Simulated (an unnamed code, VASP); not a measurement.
**SnS2: VASP beside the unnamed code**

Aim: how closely do two programs agree when they are given the same cell, functional and k mesh? The cell is taken from a series of runs on this material, whose earlier steps may have relaxed, scaled, displaced or heated it; both programs get it as it stands.

Calculated with the unnamed code; plane waves, with VASP 6.6.1 beside it; PBE with D3(BJ).

### Step 1. Set-up

The cell holds 6 atoms: 2 Sn and 4 S. Cell: a = 3.667 Å, b = 3.667 Å, c = 41.480 Å, α = 90.0°, β = 90.0°, γ = 120.0°. Vacuum lies along c.

Coordinates:

```cif
data_structure
_symmetry_space_group_name_H-M 'P 1'
_symmetry_Int_Tables_number 1
_cell_length_a 3.6670
_cell_length_b 3.6670
_cell_length_c 41.4800
_cell_angle_alpha 90.000
_cell_angle_beta 90.000
_cell_angle_gamma 120.000
_cell_volume 483.05
loop_
_atom_site_label
_atom_site_type_symbol
_atom_site_fract_x
_atom_site_fract_y
_atom_site_fract_z
_atom_site_occupancy
Sn1 Sn 0.00000 0.00000 0.22931 1
Sn2 Sn 0.00000 0.00000 0.36953 1
S3 S 0.33333 0.66667 0.26500 1
S4 S 0.66667 0.33333 0.19356 1
S5 S 0.33333 0.66667 0.40528 1
S6 S 0.66667 0.33333 0.33384 1
```

### Step 2. The unnamed code: zone-centre phonons, PBE with D3(BJ)

The unnamed code runs on its PAW soft_1 files.

Second derivatives magnify differences that forces hide, and they need a tight electronic threshold.

The input, input.yaml:

```yaml
crystal:
  lattice:
    - [3.6669950406, 0.0, 0.0]
    - [-1.8334975203, 3.1757108607, 0.0]
    - [0.0, 0.0, 41.48001904]
  atoms:
    - { symbol: Sn, position: [0.0, 0.0, 0.2293098989] }
    - { symbol: S, position: [0.3333333333, 0.6666666667, 0.2649989266] }
    - { symbol: S, position: [0.6666666667, 0.3333333333, 0.193563521] }
    - { symbol: Sn, position: [0.0, 0.0, 0.3695326421] }
    - { symbol: S, position: [0.3333333333, 0.6666666667, 0.40527902] }
    - { symbol: S, position: [0.6666666667, 0.3333333333, 0.3338436143] }
  periodic: [true, true, false]
kpoints:
  mp_grid: { grid: [9, 9, 1] }
hamiltonian:
  xc: pbe
  dispersion: d3bj
  pseudopotentials: { kind: paw, paw: { folder: soft_1 } }
scf:
  occupations: { method: fixed }
output:
  eigenvalues: true
phonons:
  method: dfpt
```

Run with:

```console
> dft run input.yaml --threads 8 --pin off --max-ram 20480MiB --backend cpu --events-out ev --progress --plain --runs-dir out
```

Numbers of over 12 decimals in the logs are rounded to 6 here.

Log:

```text
Warning: crystal.symmetry: narrowed to the stabiliser of the run's FFT grids — unitary ops 12 → 6. A phonons.method: dfpt run fills in the rows of the dynamical matrix that it does not solve by its symmetry operations, which is exact only for operations that map its FFT grids onto themselves: filled in by any other, the frequencies could depend on the order in which like atoms are typed, or, by more than the grids' own error, on where the crystal sits among the grids' points. Excluded: 6 operations. The run can therefore solve more perturbations, solve them on more k-points, or both, and cost more. [rest of the remark cut]
Engine: dft, aarch64-unknown-linux-gnu
Pseudopotentials: kind: paw
Pseudopotential: Sn, paw, valence charge 14, recommended cutoff 420 eV (normal), soft_1/Sn.paw
Pseudopotential: S, paw, valence charge 6, recommended cutoff 420 eV (normal), soft_1/S.paw
Functional definition: PBE
  parameter kappa = 0.804
  parameter beta = 0.066725
  exchange = pbe_x(kappa = kappa, mu = beta*pi^2/3)
  correlation = pbe_c(beta = beta)
Crystal: 6 atoms, lattice volume = 483.048 Å³
Basis set: ecut = 420 eV, 9415 PW (Γ), exchange–correlation on 50×50×576 points (8 copies of the dense FFT grid, shifted against one another)
Bands: 32, of which v1, the nominal top of the filled ones, is band 26 counted from 1 (25 counted from 0)
Symmetry: 12 space group operations
k-points: 25 of 81 (irreducible under 2 space group operations, time reversal used)
Non-local potential: Sn, projectors of the file, l = 0: 2, l = 1: 2, l = 2: 2, l = 3: 1
Non-local potential: S, projectors of the file, l = 0: 2, l = 1: 2, l = 2: 1
PAW form: soft (Blöchl's): semilocal exchange-correlation on the pseudo side does not see the compensation charge
PAW one-centre angular grid: Sn, 590 points (default); XC on 64 Gauss nodes
PAW one-centre angular grid: S, 110 points (default); XC on 64 Gauss nodes
Initial density: superposition of atomic densities (neutral atoms: chi_scale 0, normalization atom)
Initial wavefunctions: pseudopotential atomic-orbital guess
Functional: x = pbe(κ = 0.804, μ = 0.219515), c = pbe(β = 0.066725)
SCF iter   1: F=—  HF=-15661.734835 eV  |F-HF|=—  |Δ(HF+E_count)|=         —  Δρ=2.15e-2  dr2=3.56e0  ethr=3.10e-3  ⟨swp⟩=7.8  Hψ=4308  notcnv=0  defer=100
preconditioner: auto → Resta (q_TF=auto, 1.882 Å⁻¹)  ε∞=1.6  [insulator: Δε(μ)=2.043 eV  Ē_g=15.189 eV  n_scr=24 (ndim 8)  ℏωp=12.2 eV  f_vac=0.697  ε∞_Penn≈1.6  vacuum switching on, ρ_ref=1.7e-2 e/Å³]
SCF iter   2: F=—  HF=-15660.754972 eV  |F-HF|=—  |Δ(HF+E_count)|=   9.80e-1  Δρ=8.99e-3  dr2=3.47e-1  ethr=3.10e-3  ⟨swp⟩=4.7  Hψ=2146  notcnv=0  defer=100
SCF iter   3: F=—  HF=-15660.707778 eV  |F-HF|=—  |Δ(HF+E_count)|=   4.72e-2  Δρ=4.37e-3  dr2=6.24e-2  ethr=6.66e-4  ⟨swp⟩=4.1  Hψ=1386  notcnv=0  defer=100
SCF iter   4: F=—  HF=-15660.712550 eV  |F-HF|=—  |Δ(HF+E_count)|=   4.77e-3  Δρ=1.17e-3  dr2=2.26e-2  ethr=1.20e-4  ⟨swp⟩=3.9  Hψ=1706  notcnv=0  defer=100
SCF iter   5: F=—  HF=-15660.715530 eV  |F-HF|=—  |Δ(HF+E_count)|=   2.98e-3  Δρ=1.06e-3  dr2=4.22e-2  ethr=4.35e-5  ⟨swp⟩=4.4  Hψ=1389  notcnv=0  defer=100
SCF iter   6: F=—  HF=-15660.711045 eV  |F-HF|=—  |Δ(HF+E_count)|=   4.49e-3  Δρ=3.16e-4  dr2=3.08e-3  ethr=4.35e-5  ⟨swp⟩=3.1  Hψ=1006  notcnv=0  defer=100
SCF iter   7: F=—  HF=-15660.710919 eV  |F-HF|=—  |Δ(HF+E_count)|=   1.26e-4  Δρ=6.65e-5  dr2=2.57e-5  ethr=5.93e-6  ⟨swp⟩=3.1  Hψ=1228  notcnv=0  defer=100
SCF iter   8: F=—  HF=-15660.710954 eV  |F-HF|=—  |Δ(HF+E_count)|=   3.55e-5  Δρ=5.54e-5  dr2=1.99e-5  ethr=4.95e-8  ⟨swp⟩=3.7  Hψ=1840  notcnv=0  defer=100
SCF iter   9: F=—  HF=-15660.710961 eV  |F-HF|=—  |Δ(HF+E_count)|=   6.95e-6  Δρ=5.53e-5  dr2=1.38e-5  ethr=3.84e-8  ⟨swp⟩=3.0  Hψ=1638  notcnv=0  defer=100
SCF iter  10: F=—  HF=-15660.710956 eV  |F-HF|=—  |Δ(HF+E_count)|=   5.15e-6  Δρ=3.08e-5  dr2=5.14e-6  ethr=2.65e-8  ⟨swp⟩=2.6  Hψ=1430  notcnv=0  defer=100
SCF iter  11: F=—  HF=-15660.710954 eV  |F-HF|=—  |Δ(HF+E_count)|=   2.72e-6  Δρ=4.86e-6  dr2=1.58e-7  ethr=9.88e-9  ⟨swp⟩=2.4  Hψ=1435  notcnv=0  defer=100
SCF iter  12: F=—  HF=-15660.711044 eV  |F-HF|=—  |Δ(HF+E_count)|=   9.00e-5  Δρ=2.28e-6  dr2=5.52e-8  ethr=3.04e-10  ⟨swp⟩=3.9  Hψ=2071  notcnv=0  defer=100
SCF iter  13: F=—  HF=-15660.711044 eV  |F-HF|=—  |Δ(HF+E_count)|=   1.43e-8  Δρ=2.47e-7  dr2=6.72e-10  ethr=1.06e-10  ⟨swp⟩=2.4  Hψ=1478  notcnv=0  defer=100
SCF iter  14: F=—  HF=-15660.711044 eV  |F-HF|=—  |Δ(HF+E_count)|=  5.28e-10  Δρ=1.27e-7  dr2=1.14e-10  ethr=1.29e-12  ⟨swp⟩=4.0  Hψ=2003  notcnv=0  defer=100
SCF iter  15: F=-15660.711044 eV  HF=-15660.711044 eV  |F-HF|=2.04e-10  |Δ(HF+E_count)|=  2.36e-11  Δρ=9.60e-8  dr2=7.42e-11  ethr=1.00e-12  ⟨swp⟩=32.6  Hψ=9928  notcnv=0
SCF 1 converged in 15 iterations: F = -15660.711044 eV  dr2 = 7.42e-11
  greatest PAW one-centre occupation: 0.993 electrons in one spin orbital (limit 2), on the Sn atom at site 3 (counted from 0), in its partial waves of l = 2
DFPT response loops at Γ: preconditioner auto → none (the input reference at scf.mixing.eps_inf says where Resta's filter doesn't serve); β = 0.50; Broyden in place of MSR1
SCF converged after 15 iterations
Free energy (F): -15660.711044 eV
Harris-Foulkes:  -15660.711044 eV  (|F-HF|=2.04e-10)
Internal energy: -15660.711044 eV  (E = F + TS)
E sigma→0 (E₀):  -15660.711044 eV
Fermi energy:    -6.750244 eV
--- Per-component energies (eV) ---
  E_band       = -918.615040
  E_kinetic    = 757.744457
  E_local      = -145642.859256  (includes V_loc(G=0)·N_el)
  E_nonlocal   = 428.772375
  E_hartree    = 72359.357853
  E_xc         = -604.563647
  E_vxc        = -488.037337  (∫ρ·V_xc dr)
  E_paw        = -11178.211927  (= ΣΔE_a)
  E_vpaw       = -692.952312  (= ΣTr[D̂ρ^β])
  E_aug_tail   = 0.000588  (compensation charges beyond the density's cutoff)
  E_ewald      = 68220.715289
  E_disp       = -1.666775  (pairwise vdW)
  E_smearing   = -0.000000  (= −TS)
  E_closure    = -0.000000  (closes the sum)
  Σ components = -15660.711044   (vs F -15660.711044, Δ=0.00e0)
--- Band table (eV; the first three rows and the last of 25) ---
  k-point 0: bands = [... 22 lower, -6.9224, -6.9224, -6.8476, -6.8476, -4.5512, -3.9030, -2.9496, -2.9141, ... 2 higher]
  k-point 1: bands = [... 22 lower, -7.3544, -6.9514, -6.8496, -6.7502, -4.0038, -3.7517, -2.3607, -2.2909, ... 2 higher]
  k-point 2: bands = [... 22 lower, -7.6793, -6.9384, -6.9109, -6.7636, -4.1956, -3.8850, -1.9900, -1.7175, ... 2 higher]
  k-point 24: bands = [... 22 lower, -8.0767, -7.6536, -7.0412, -6.9654, -4.1383, -3.9526, -1.2682, -0.9857, ... 2 higher]
--- Phonons (Γ-DFPT): 12 representative perturbations + reference, on 25 of 81 k-points (Σ response iterations 48) ---
  ASR residual: 1.839e-4 → 0.000e0 eV/Å²; symmetrization residual: 1.717e-5 eV/Å²
  The last average, over the group as it would stand without the narrowing to the FFT grids, took up to 2.360e-6 eV/Å² of the zone centre's force constants
  pairwise dispersion correction: d3bj (s6 = 1.0, s8 = 0.7875, a1 = 0.4289, a2_bohr = 4.4407), with the weights of each atom's references fixed at the reference crystal's, and the forces and stress that the weights' published response gives there kept as a pressure on the atom's counted neighbours (hamiltonian.dispersion)
  ASR residual per site (eV/Å²): 1.80e-4 6.68e-5 8.76e-5 1.84e-4 9.09e-5 6.64e-5
  Γ frequencies (cm⁻¹): 0.00 0.00 0.00 20.79 20.79 32.38 191.36 191.36 195.12 195.12 200.91 200.91 210.42 210.42 301.41 304.48 349.52 351.35
  non-analytic LO–TO correction: not included (Born effective charges unavailable; polar crystals: no LO–TO splitting at Γ)
```

It took 70 s on 8 threads of Arm Neoverse V2, shared host; peak memory 2.1 GiB.

Reading the cycles: dr2 is the Hartree energy of the density residual (eV), the measure of convergence; HF is the Harris–Foulkes estimate of the energy, which meets the free energy F at convergence.

(Continued in part 2 of 3.)

[Lines on the potential files, build, host, timing and source positions are cut from VASP's logs without a mark.]

[Logs are printed without paths, hosts, clocks, repeated set-up lines and the standing remarks that a program may print on its own settings, such as how far it seeks lower states.]

[Hosts, paths, dates, database ids (printed as entryN), source tags and the programs' standing remarks are cut or masked in the printed files.]

[VASP runs that did not converge can be left out without a line of their own.]
